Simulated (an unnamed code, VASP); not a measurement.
# Cross-check of GaN between VASP and the unnamed code, part 2 of 2

Wanted: the spread between two codes on one cell, functional and k mesh. Of the first pair: The structure shown is the start of the unnamed-code relaxation below; VASP solves that cell, so the two are compared at the walk's first step.

VASP 6.6.1 and the unnamed code.

So far: The structure; the unnamed code: relaxation, PBEsol; VASP: single point, PBEsol, start cell, pair 1.

## (3) VASP: single point, PBEsol, start cell, pair 1 (continued)

Level of this step: PBEsol; plane waves and PAW (Ga_d, N) (VASP).

Numbers of over 12 decimals in the logs are rounded to 6 here.

From OUTCAR (step 3):

```text
ion  position               nearest neighbor table
   1  0.333  0.667  1.000-   4 1.95   4 1.95   4 1.95   3 1.99
   2  0.667  0.333  0.500-   3 1.95   3 1.95   3 1.95   4 1.99
   3  0.333  0.667  0.377-   2 1.95   2 1.95   2 1.95   1 1.99
   4  0.667  0.333  0.877-   1 1.95   1 1.95   1 1.95   2 1.99

  LATTYP: Found a hexagonal cell.
 ALAT       =     3.1750000000
 C/A-ratio  =     1.6665388976

 Subroutine GETGRP returns: Found 12 space group operations
 (whereof  6 operations were pure point group operations)

The static configuration has the point symmetry C_3v.
 The point group associated with its full space group is C_6v.

 Found     30 irreducible k-points:

   k-points           NKPTS =     30   k-points in BZ     NKDIM =     30   number of bands    NBANDS=     24

   dimension x,y,z NGX =    24 NGY =   24 NGZ =   40
   dimension x,y,z NGXF=    48 NGYF=   48 NGZF=   80

   ENCUT  =  520.0 eV  38.22 Ry    6.18 a.u.   5.90  5.90  9.84*2*pi/ulx,y,z

   NELECT =      36.0000    total number of electrons

 k-points in reciprocal lattice and weights: Automatic mesh
   0.00000000  0.00000000  0.00000000       0.004
   0.12500000  0.00000000  0.00000000       0.023
   0.25000000  0.00000000  0.00000000       0.023
   0.37500000  0.00000000  0.00000000       0.023
   0.50000000  0.00000000  0.00000000       0.012
   0.12500000  0.12500000  0.00000000       0.023
   0.25000000  0.12500000  0.00000000       0.047
   0.37500000  0.12500000  0.00000000       0.047
   0.25000000  0.25000000  0.00000000       0.023
[...]
0.25000000  0.25000000  0.50000000       0.023
   0.37500000  0.25000000  0.50000000       0.023

 average (electrostatic) potential at core
       1 -63.4367       2 -63.4367       3 -62.2706       4 -62.2706

 E-fermi :   5.9552

 k-point     1 :       0.0000    0.0000    0.0000
  band No.  band energies     occupation
    ...
     14       4.1429      2.00000
     15       4.1429      2.00000
     16       4.9788      2.00000
     17       5.0920      2.00000
     18       5.0920      2.00000
     19       6.8185      0.00000
     20       9.3865      0.00000
     21      13.9334      0.00000
     22      15.0001      0.00000
     23      15.0001      0.00000
    ...

 k-point     2 :       0.1250    0.0000    0.0000
  band No.  band energies     occupation
    ...
     14       3.0630      2.00000
     15       3.8329      2.00000
     16       3.9012      2.00000
     17       4.8387      2.00000
     18       4.9419      2.00000
     19       7.8612      0.00000
     20      10.2536      0.00000
     21      13.4985      0.00000
     22      14.1070      0.00000
     23      15.3690      0.00000
    ...

 k-point     3 :       0.2500    0.0000    0.0000
  band No.  band energies     occupation
    ...
     14       1.1147      2.00000
     15       2.1617      2.00000
     16       3.1897      2.00000
     17       4.3618      2.00000
     18       4.5633      2.00000
     19       9.1511      0.00000
     20      11.0470      0.00000
     21      12.2137      0.00000
     22      13.5295      0.00000
     23      14.9040      0.00000
    ...

  Total       -0.0344596     -0.0344596     -2.3799292      0.0000000      0.0000000      0.0000000
  in kB       -1.1952069     -1.1952072    -82.5462389      0.0000000      0.0000000      0.0000000
  external PRESSURE =     -28.3122177 kB  Pullay stress =       0.0000000 kB

  energy-cutoff  :      520.00
  volume of cell :       46.19
      direct lattice vectors                 reciprocal lattice vectors
     3.175000000  0.000000000  0.000000000     0.314960630  0.181842582  0.000000000
    -1.587500000  2.749631000  0.000000000     0.000000000  0.363685164  0.000000000
     0.000000000  0.000000000  5.291261000     0.000000000  0.000000000  0.188990866

 POSITION                                       TOTAL-FORCE (eV/Angst)
 -----------------------------------------------------------------------------------
     -0.00000      1.83309      5.29126        -0.000000     -0.000000      0.196338
      1.58750      0.91654      2.64563        -0.000000      0.000000      0.196338
     -0.00000      1.83309      1.99481         0.000000     -0.000000     -0.196338
      1.58750      0.91654      4.64044        -0.000000      0.000000     -0.196338
 -----------------------------------------------------------------------------------
    total drift:                                0.000879     -0.000027      0.000013

  FREE ENERGIE OF THE ION-ELECTRON SYSTEM (eV)
  ---------------------------------------------------
  free  energy   TOTEN  =       -26.2432008050 eV

  energy  without entropy=      -26.2432008050  energy(sigma->0) =      -26.24320080

 total charge
# of ion       s       p       d       tot
------------------------------------------
    1        0.788   0.891  10.174  11.853
    2        0.788   0.891  10.174  11.853
    3        1.218   2.498   0.000   3.716
    4        1.218   2.498   0.000   3.716
--------------------------------------------------
tot          4.011   6.779  20.348  31.139

[... 3 further parts left out ...]
```

The run ends at a pressure of -2.83 GPa, with forces up to 0.20 eV/Å.

## (4) Side by side

Known differences besides the potentials themselves: fixed occupations in the unnamed code, narrow Gaussian smearing in VASP; the cutoff is 420 eV in the unnamed code and 520 eV in VASP; the unnamed code makes its cores anew for this functional, VASP keeps those of its PBE data sets. Total energies have different zeros and are not compared.

Forces (eV/Å; atoms numbered as in POSCAR):

```
atom       unnamed x, y, z          VASP x, y, z
 Ga1   0.000, 0.000, 0.202   0.000, 0.000, 0.196
 Ga2   0.000, 0.000, 0.202   0.000, 0.000, 0.196
  N3  0.000, 0.000, -0.202  0.000, 0.000, -0.196
  N4  0.000, 0.000, -0.202  0.000, 0.000, -0.196
```

The forces differ by 3.3 meV/Å r.m.s., which is 2.9 % of the r.m.s. force of 0.113 eV/Å (both taken over all components).

## (5) the unnamed code: relaxation, PBEsol

This run makes the geometry at which the two programs are then compared. The cell compared in this pair holds 45.32 Å³, against 46.19 Å³ for the pair before.

The structure compared here is the end of the unnamed-code relaxation.

This is the run of step 2 again, met here at its other cell.

## (6) VASP: single point, PBEsol, cell relaxed in part, pair 2

The same cell, functional and mesh now go to VASP, with its own data sets.

INCAR

```
SYSTEM = GaN
PREC = Accurate
ENCUT = 600
EDIFF = 1E-06
NELM = 120
ISMEAR = 0
SIGMA = 0.01
LREAL = .FALSE.
ALGO = Normal
GGA = PS
NBANDS = 24
LORBIT = 11
LWAVE = .FALSE.
LCHARG = .FALSE.
ISIF = 2
LASPH = .TRUE.
GGA_COMPAT = .FALSE.
EFERMI = MIDGAP
```

POSCAR

```
GaN
1.0
    3.1750000000      0.0000000000      0.0000000000
   -1.5875000000      2.7496306570      0.0000000000
    0.0000000000      0.0000000000      5.1912115734
Ga N
2 2
Direct
    0.3333333334      0.6666666668      0.0004919699
    0.6666666668      0.3333333334      0.5004919699
    0.3333333334      0.6666666668      0.3765080301
    0.6666666668      0.3333333334      0.8765080301
```

KPOINTS

```
Automatic mesh
0
Gamma
8 8 4
0 0 0
```

PAW data sets: Ga_d and N (PBE family, release 64).

Command:

```bash
> mpirun -np 1 vasp_std
```

The log of the run:

```text
[banner, memory and clock lines left out]
running    1 mpi-ranks, on    1 nodes
[...]
[... a notice as in an earlier step ...]

 LDA part: xc-table for (Slater+PW92), standard interpolation
 POSCAR, INCAR and KPOINTS ok, starting setup
[...]
entering main loop
       N       E                     dE             d eps       ncg     rms          rms(c)
DAV:   1     0.283496542830E+03    0.28350E+03   -0.19974E+04  1592   0.309E+03
DAV:   2     0.593075811763E+01   -0.27757E+03   -0.26333E+03  1576   0.553E+02
DAV:   3    -0.287348351029E+02   -0.34666E+02   -0.34373E+02  1664   0.153E+02
DAV:   4    -0.299086266013E+02   -0.11738E+01   -0.11712E+01  1840   0.314E+01
[...]
DAV:  12    -0.262710811198E+02   -0.11740E-04   -0.12340E-04  1528   0.851E-02    0.264E-02
DAV:  13    -0.262710796174E+02    0.15024E-05   -0.22107E-05  2048   0.644E-02    0.136E-02
DAV:  14    -0.262710794341E+02    0.18335E-06   -0.43270E-06  1536   0.194E-02
   1 F= -.26271079E+02 E0= -.26271079E+02  d E =0.000000E+00
```

Parts of OUTCAR (step 6):

```text
  Total        0.1873560      0.1873560     -0.0973463      0.0000000      0.0000000     -0.0000000
  in kB        6.6235595      6.6235595     -3.4414655      0.0000000      0.0000000     -0.0000000
  external PRESSURE =       3.2685512 kB  Pullay stress =       0.0000000 kB

 POSITION                                       TOTAL-FORCE (eV/Angst)
 -----------------------------------------------------------------------------------
      0.00000      1.83309      0.00255         0.000000      0.000000     -0.000334
      1.58750      0.91654      2.59816        -0.000000      0.000000     -0.000334
      0.00000      1.83309      1.95453         0.000000      0.000000      0.000334
      1.58750      0.91654      4.55014        -0.000000      0.000000      0.000334
 -----------------------------------------------------------------------------------
    total drift:                               -0.000000     -0.000000     -0.000092

  FREE ENERGIE OF THE ION-ELECTRON SYSTEM (eV)
  ---------------------------------------------------
  free  energy   TOTEN  =       -26.2710794341 eV

  energy  without entropy=      -26.2710794341  energy(sigma->0) =      -26.27107943

[... 1 part as in an earlier step ...]

[... 2 further parts left out ...]
[key lines of the parts left out:]
E-fermi :   6.2357
```

The run ends at a pressure of 0.33 GPa, with forces up to 3.3e-4 eV/Å.

## (7) Side by side

What differs besides the data sets and the points named for the pairs above, as far as they apply: the cutoff is 420 eV in the unnamed code and 600 eV in VASP; the unnamed code's pressure holds a Pulay correction, VASP's none. Total energies have different zeros and are not compared.

The two programs side by side:

```
              quantity  unnamed  VASP  difference
        pressure (GPa)    0.69   0.33       +0.36
gap on the k mesh (eV)   1.886  1.905      -0.019
```

A gap on the mesh is an upper bound, since the band edges may lie between its points.

## (8) Results

* r.m.s. force difference (single point, PBEsol, start cell, pair 1): 3.3 meV/Å
* difference in gap on the k mesh (single point, PBEsol, cell relaxed in part, pair 2): -0.019 eV

**Reading.** The r.m.s. force difference is 3.3 meV/Å (single point, PBEsol, start cell, pair 1), within the 12 meV/Å picked in this series as the mark of a large difference. How closely two codes agree says nothing of how well the functional describes the real material.

[Lines on the potential files, build, host, timing and source positions are cut from VASP's logs without a mark.]

[Logs are printed without paths, hosts, clocks, repeated set-up lines and the standing remarks that a program may print on its own settings, such as how far it seeks lower states.]

[Hosts, paths, dates, database ids (printed as entryN), source tags and the programs' standing remarks are cut or masked in the printed files.]

[VASP runs that did not converge can be left out without a line of their own.]
